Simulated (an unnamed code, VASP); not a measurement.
# Cross-check of Ga12Ge13O44 (amorphous 32Ga2O3-68GeO2 (mol %)) between VASP and the unnamed code, part 3 of 3

Wanted: the spread between two codes on one cell, functional and k mesh. Of the first pair: The cell is taken from a series of runs on this material, whose earlier steps may have relaxed, scaled, displaced or heated it; both programs get it as it stands.

VASP 6.6.1 and the unnamed code.

So far. Step 3 (VASP: single point, PBE, pair 1): The run ends at a pressure of -2.92 GPa, with forces up to 2.9 eV/Å. Step 6 (VASP: single point, PBE, start cell, pair 2): The run ends at a pressure of 1.59 GPa, with forces up to 0.34 eV/Å.

### Step 9. VASP: single point, PBE, start cell, pair 3

Level of this step: PBE; plane waves and PAW (Ga_d, Ge_d, O) (VASP).

The same cell, functional and mesh now go to VASP, with its own data sets.

INCAR

```
SYSTEM = Ga12Ge13O44
PREC = Accurate
ENCUT = 520
EDIFF = 1E-06
NELM = 120
ISMEAR = 0
SIGMA = 0.01
LREAL = Auto
ALGO = Normal
GGA = PE
NBANDS = 352
LORBIT = 11
LWAVE = .FALSE.
LCHARG = .FALSE.
ISIF = 2
LASPH = .TRUE.
GGA_COMPAT = .FALSE.
EFERMI = MIDGAP
NCORE = 2
```

POSCAR

```
Ga12Ge13O44
1.0
    9.0148400000      0.1307000000     -0.0410800000
    0.1426700000     10.2113000000     -0.0016300000
   -0.0411000000     -0.0020400000      9.8948200000
Ga Ge O
12 13 44
Direct
    0.8997528500      0.0189854109      0.2271686391
    0.2375503048      0.9129681508      0.8036777531
    0.0239247046      0.9018408182      0.5363263634
    0.3604143760      0.6220298324      0.1173462207
    0.0320348175      0.3335961438      0.4594383477
    0.1756552711      0.2964935208      0.8541336985
    0.3207805396      0.5616531210      0.7522211783
    0.3009193100      0.0524678214      0.0954991893
    0.0065996410      0.0997600228      0.9520065774
    0.1307844938      0.3047890966      0.1894293613
    0.6204680993      0.0437151823      0.9235398001
    0.1062504341      0.8045964557      0.2268233540
    0.5921429850      0.6641801868      0.3608966962
    0.5682194798      0.9890131508      0.2824866493
    0.9877315155      0.5944773053      0.6777531081
    0.8584998955      0.1639311795      0.6648968231
    0.5073585490      0.7700881512      0.8886768565
    0.3044599596      0.0867437030      0.5190643799
    0.7870568496      0.4297345777      0.2044234016
    0.5121641395      0.2657412519      0.7370091483
    0.8823515725      0.8421579769      0.9564216146
    0.0266193694      0.5495132245      0.9919320645
    0.6414197280      0.5470707890      0.6556401479
    0.2313608508      0.5633398655      0.4270742214
    0.4755063156      0.3190790557      0.0787436152
    0.0278146176      0.9373525536      0.3546573368
    0.2499008684      0.8859402514      0.1292807762
    0.2252039278      0.1176187134      0.9186870601
    0.9386157334      0.6835529309      0.9025098512
    0.1060287702      0.3776965452      0.0150453780
    0.0114958729      0.7569765232      0.6455302999
    0.6357604619      0.3215237943      0.1812808241
    0.5798176824      0.3868058846      0.6240688971
    0.6351397659      0.6739083845      0.5360067199
    0.6243227529      0.8244328305      0.3087970276
    0.3471358832      0.5813061281      0.5695715406
    0.1492598375      0.1806690682      0.4776060691
    0.8606102271      0.2853729652      0.5444686236
    0.0629718910      0.5018132146      0.5371098050
    0.4035111956      0.0282654053      0.3752187824
    0.2051549578      0.4073608631      0.3420266123
    0.1113355343      0.5191207844      0.8086372294
    0.8469870119      0.4975767139      0.0521086060
    0.0401633233      0.9294356134      0.8800124600
    0.8833002304      0.0014811422      0.6233957149
    0.5155864270      0.0271009563      0.1093829362
    0.1504348818      0.6307584088      0.1103817958
    0.5108971060      0.7236340819      0.0583100225
    0.0511731335      0.1278879967      0.1426615795
    0.7320397809      0.0751677060      0.3125468394
    0.3288200649      0.2298290413      0.1618000681
    0.8151259473      0.0405500534      0.0028046463
    0.4282151883      0.1391541577      0.6434192740
    0.9877799413      0.2197209360      0.8035453040
    0.8210994061      0.5186161496      0.7170495378
    0.2181298736      0.9517535339      0.6129583088
    0.9392306926      0.3406235193      0.2776441424
    0.5347245519      0.6066744772      0.7958765661
    0.6966846387      0.8509533955      0.8809262684
    0.1412911965      0.7079518367      0.3800734328
    0.3357388856      0.3663963192      0.7665717395
    0.4462818306      0.9413111924      0.8529480673
    0.7391189283      0.5568969654      0.3160917276
    0.6861546383      0.1580273063      0.7571784850
    0.9158393223      0.8432795549      0.1376070737
    0.4018395010      0.4673091251      0.0265158215
    0.3046448771      0.7344986611      0.8349330300
    0.5202524299      0.2264838310      0.9271256211
    0.4143242956      0.6026628041      0.3053317577
```

KPOINTS

```
Automatic mesh
0
Gamma
1 1 1
0 0 0
```

PAW data sets: Ga_d, Ge_d and O (PBE family, release 64).

The run is started by

```bash
> mpirun -np 8 vasp_gam
```

Numbers of over 12 decimals in the logs are rounded to 6 here.

The log of the run:

```text
[... set-up lines as in an earlier step ...]
 entering main loop
       N       E                     dE             d eps       ncg     rms          rms(c)
DAV:   1     0.186917749523E+05    0.18692E+05   -0.20656E+05   824   0.431E+03
DAV:   2     0.464724469953E+04   -0.14045E+05   -0.13065E+05   704   0.123E+03
DAV:   3     0.322206659317E+03   -0.43250E+04   -0.40571E+04   864   0.416E+02
DAV:   4    -0.412087154967E+03   -0.73429E+03   -0.71262E+03   824   0.185E+02
[...]
DAV:  18    -0.420353548817E+03   -0.25857E-05   -0.42322E-05  1088   0.353E-02    0.565E-03
DAV:  19    -0.420353550209E+03   -0.13919E-05   -0.16940E-05   696   0.163E-02    0.422E-03
DAV:  20    -0.420353549853E+03    0.35601E-06   -0.43927E-06   584   0.827E-03
   1 F= -.42035355E+03 E0= -.42035355E+03  d E =0.000000E+00
```

From OUTCAR (step 9):

```text
 POSITION                                       TOTAL-FORCE (eV/Angst)
 -----------------------------------------------------------------------------------
      8.10450      0.31100      2.21080         0.005920      0.143949     -0.157596
      2.23870      9.35200      7.94100        -0.042668      0.088763     -0.036155
      0.32230      9.21100      5.30440         0.203114     -0.174166     -0.052809
      3.33300      6.39860      1.14530         0.171602      0.273265     -0.073561
      0.31750      3.40970      4.54420        -0.129792      0.162663      0.116302
      1.59070      3.04880      8.44380        -0.012530     -0.034936     -0.151603
      2.94100      5.77560      7.42900         0.004599      0.061815      0.040684
      2.71630      0.57490      0.93250        -0.060244     -0.177042      0.051008
      0.03460      1.01760      9.41950        -0.090714      0.013385      0.066972
      1.21470      3.12900      1.86850         0.013403     -0.007787      0.080146
      5.56170      0.52560      9.11270        -0.053104     -0.118104     -0.000258
      1.06330      8.22940      2.23870         0.166662      0.024868     -0.169110
      5.41800      6.85880      3.54560        -0.311280      0.309663      0.020243
      5.25190     10.17280      2.77020         0.344053      0.194745      0.021903
[...]
-----------------------------------------------------------------------------------
    total drift:                                0.002122     -0.000761      0.006967

  FREE ENERGIE OF THE ION-ELECTRON SYSTEM (eV)
  ---------------------------------------------------
  free  energy   TOTEN  =      -420.3535498529 eV

  energy  without entropy=     -420.3535498529  energy(sigma->0) =     -420.35354985

[... 1 part as in an earlier step ...]

[... 1 further part left out ...]
```

The run ends at a pressure of 0.08 GPa, with forces up to 0.54 eV/Å.

### Step 10. Differences

Forces on 9 of the 69 atoms, those with the largest forces and the largest differences (eV/Å; atoms numbered as in POSCAR):

```tsv
atom	unnamed code x, y, z	VASP x, y, z
Ge13	-0.380, 0.269, 0.017	-0.311, 0.310, 0.020
Ge14	0.338, 0.229, 0.003	0.344, 0.195, 0.022
Ge18	0.286, -0.241, 0.397	0.299, -0.227, 0.395
Ge19	-0.352, -0.099, -0.378	-0.349, -0.091, -0.358
Ge24	0.112, -0.399, 0.089	0.124, -0.354, 0.100
Ge25	0.021, -0.338, 0.241	0.034, -0.313, 0.236
O50	-0.439, -0.136, 0.026	-0.490, -0.128, 0.039
O57	0.218, -0.119, 0.148	0.156, -0.089, 0.121
O66	-0.120, 0.209, -0.155	-0.102, 0.136, -0.150
```

The forces differ by 25 meV/Å r.m.s., which is 19.0 % of the r.m.s. force of 0.133 eV/Å (both taken over all components).

### Step 11. What came out

```json
{
 "r.m.s. force difference (single point, PBE, pair 1)": "3.5 % of the r.m.s. force",
 "r.m.s. force difference (single point, PBE, start cell, pair 2)": "26 meV/Å",
 "r.m.s. force difference (single point, PBE, start cell, pair 3)": "25 meV/Å"
}
```

What this shows: The r.m.s. force difference is 26 meV/Å (single point, PBE, start cell, pair 2), beyond the 12 meV/Å picked in this series as the mark of a large difference. What causes the difference of the single point, PBE, pair 1 pair stays open here. What causes the difference of the single point, PBE, start cell, pair 2 pair stays open here. What causes the difference of the single point, PBE, start cell, pair 3 pair stays open here. 5 further pairs of this series are not shown here. How closely two codes agree says nothing of how well the functional describes the real material.

[Lines on the potential files, build, host, timing and source positions are cut from VASP's logs without a mark.]

[Logs are printed without paths, hosts, clocks, repeated set-up lines and the standing remarks that a program may print on its own settings, such as how far it seeks lower states.]

[Hosts, paths, dates, database ids (printed as entryN), source tags and the programs' standing remarks are cut or masked in the printed files.]

[VASP runs that did not converge can be left out without a line of their own.]
